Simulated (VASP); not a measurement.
## VASP 6.6.1 run: KH

INCAR

```
NBANDS = 17
NSW = 0
LWAVE = .FALSE.
LREAL = .FALSE.
IBRION = -1
ENCUT = 520
SIGMA = 0.01
ALGO = Normal
EDIFF = 1E-7
PREC = Accurate
ISMEAR = 0
NELM = 120
ISIF = 2
LCHARG = .FALSE.
LASPH = .TRUE.
METAGGA = R2SCAN
NELECT = 9.98
```

KPOINTS

```
KPOINTS created by Atomic Simulation Environment
0
Gamma
8 8 8
0 0 0
```

POSCAR

```
K  H
 1.0000000000000000
     0.0000000000000000    3.2432982366999998    3.2432982366999998
     3.2432982366999998    0.0000000000000000    3.2432982366999998
     3.2432982366999998    3.2432982366999998    0.0000000000000000
 K   H
   1   1
Cartesian
  0.0000000000000000  0.0000000000000000  0.0000000000000000
  1.6216491183499999  1.6216491183499999  1.6216491183499999
```

The recommended PBE PAW datasets give the neutral cell 10 valence electrons.

Command

```
mpirun -np 1 vasp_std
```

OSZICAR

```
N       E                     dE             d eps       ncg     rms          rms(c)
DAV:   1     0.466449019624E+02    0.46645E+02   -0.36578E+03   986   0.448E+02
DAV:   2    -0.106646962426E+02   -0.57310E+02   -0.55093E+02  1251   0.160E+02
DAV:   3    -0.127367589742E+02   -0.20721E+01   -0.20642E+01  1488   0.214E+01
DAV:   4    -0.127748100725E+02   -0.38051E-01   -0.38046E-01  1240   0.249E+00
DAV:   5    -0.127752322230E+02   -0.42215E-03   -0.42212E-03  1484   0.225E-01    0.406E+00
DAV:   6    -0.987594760376E+01    0.28993E+01   -0.86158E-01  1370   0.555E+00    0.203E+00
DAV:   7    -0.974284418728E+01    0.13310E+00   -0.67671E-01  1081   0.237E+00    0.853E-01
DAV:   8    -0.977016021026E+01   -0.27316E-01   -0.61208E-02  1008   0.981E-01    0.563E-01
DAV:   9    -0.978610887449E+01   -0.15949E-01   -0.32333E-02  1017   0.998E-01    0.470E-01
DAV:  10    -0.978296972306E+01    0.31392E-02   -0.70191E-03  1012   0.356E-01    0.761E-02
DAV:  11    -0.978313177699E+01   -0.16205E-03   -0.37781E-04  1106   0.946E-02    0.160E-02
DAV:  12    -0.978313821345E+01   -0.64365E-05   -0.81552E-06  1376   0.142E-02    0.814E-03
DAV:  13    -0.978313924678E+01   -0.10333E-05   -0.26174E-06  1234   0.679E-03    0.778E-04
DAV:  14    -0.978313909497E+01    0.15181E-06   -0.16433E-07  1384   0.243E-03    0.659E-04
DAV:  15    -0.978313909075E+01    0.42174E-08   -0.18246E-08  1071   0.801E-04
   1 F= -.97831391E+01 E0= -.97830484E+01  d E =-.181363E-03
```

From OUTCAR

```
k-points           NKPTS =     29   k-points in BZ     NKDIM =     29   number of bands    NBANDS=     17

   NELECT =       9.9800    total number of electrons

   dimension x,y,z NGX =    36 NGY =   36 NGZ =   36
   dimension x,y,z NGXF=    72 NGYF=   72 NGZF=   72

  energy-cutoff  :      520.00
  volume of cell :       68.23
      direct lattice vectors                 reciprocal lattice vectors
     0.000000000  3.243298237  3.243298237    -0.154164053  0.154164053  0.154164053
     3.243298237  0.000000000  3.243298237     0.154164053 -0.154164053  0.154164053
     3.243298237  3.243298237  0.000000000     0.154164053  0.154164053 -0.154164053

 k-points in reciprocal lattice and weights: KPOINTS created by Atomic Simulation Env
   0.00000000  0.00000000  0.00000000       0.002
   0.12500000  0.00000000  0.00000000       0.016
   0.25000000  0.00000000  0.00000000       0.016
   0.37500000  0.00000000  0.00000000       0.016
   0.50000000  0.00000000  0.00000000       0.008
   0.12500000  0.12500000  0.00000000       0.012
   0.25000000  0.12500000  0.00000000       0.047
   0.37500000  0.12500000  0.00000000       0.047
   ...

 E-fermi :  -2.6030

 k-point     1 :       0.0000    0.0000    0.0000
  band No.  band energies     occupation
      1     -33.1915      2.00000
      2     -15.8649      2.00000
      3     -15.8649      2.00000
      4     -15.8649      2.00000
      5      -3.8844      2.00000
      6       3.0440      0.00000
      7       4.8124      0.00000
      8       4.8124      0.00000
      9       4.8124      0.00000
     10       6.4743      0.00000
     11       6.4743      0.00000
     12       9.9240      0.00000
     13       9.9240      0.00000
     14       9.9240      0.00000
     15      10.7557      0.00000
     16      13.3536      0.00000
     17      13.3536      0.00000

 k-point     2 :       0.1250    0.0000    0.0000
  band No.  band energies     occupation
      1     -33.1907      2.00000
      2     -15.8787      2.00000
      3     -15.8667      2.00000
      4     -15.8667      2.00000
      5      -3.7573      2.00000
      6       2.5676      0.00000
      7       4.8887      0.00000
      8       4.8887      0.00000
      9       5.3320      0.00000
     10       6.3141      0.00000
     11       6.3141      0.00000
     12       8.9814      0.00000
     13      10.3312      0.00000
     14      10.3312      0.00000
     15      11.1126      0.00000
     16      12.6887      0.00000
     17      12.6890      0.00000

 k-point     3 :       0.2500    0.0000    0.0000
  band No.  band energies     occupation
      1     -33.1887      2.00000
      2     -15.9116      2.00000
      3     -15.8710      2.00000
      4     -15.8710      2.00000
      5      -3.4292      2.00000
      6       1.8817      0.00000
      7       4.9424      0.00000
      8       4.9424      0.00000
      9       5.7910      0.00000
     10       6.2808      0.00000
     11       6.2808      0.00000
     12       8.3369      0.00000
     13      10.0323      0.00000
     14      10.6552      0.00000
     15      10.6552      0.00000
     16      12.0759      0.00000
     17      12.0759      0.00000

 ...

  Total       -0.4996691     -0.4996691     -0.4996691     -0.0000000      0.0000000     -0.0000000
  in kB      -11.7328199    -11.7328199    -11.7328199     -0.0000000      0.0000000     -0.0000000
  external PRESSURE =     -11.7328199 kB  Pullay stress =       0.0000000 kB

 POSITION                                       TOTAL-FORCE (eV/Angst)
 -----------------------------------------------------------------------------------
      0.00000      0.00000      0.00000         0.000000      0.000000      0.000000
      1.62165      1.62165      1.62165        -0.000000     -0.000000     -0.000000
 -----------------------------------------------------------------------------------
    total drift:                               -0.000000     -0.000000     -0.000000

  FREE ENERGIE OF THE ION-ELECTRON SYSTEM (eV)
  ---------------------------------------------------
  free  energy   TOTEN  =        -9.7831390908 eV

  energy  without entropy=       -9.7829577280  energy(sigma->0) =       -9.78304841
```

It converged. Results: pressure -1.2 GPa.

The cell is charged and sits in a uniform background.

On sound settings r²SCAN gives a gap of 3.80 eV on its mesh and a pressure of -1.1 GPa for the intended cell.

The run took about 54 s on one core of a shared host (Intel Xeon 6975P-C) and held 0.22 GiB at most.
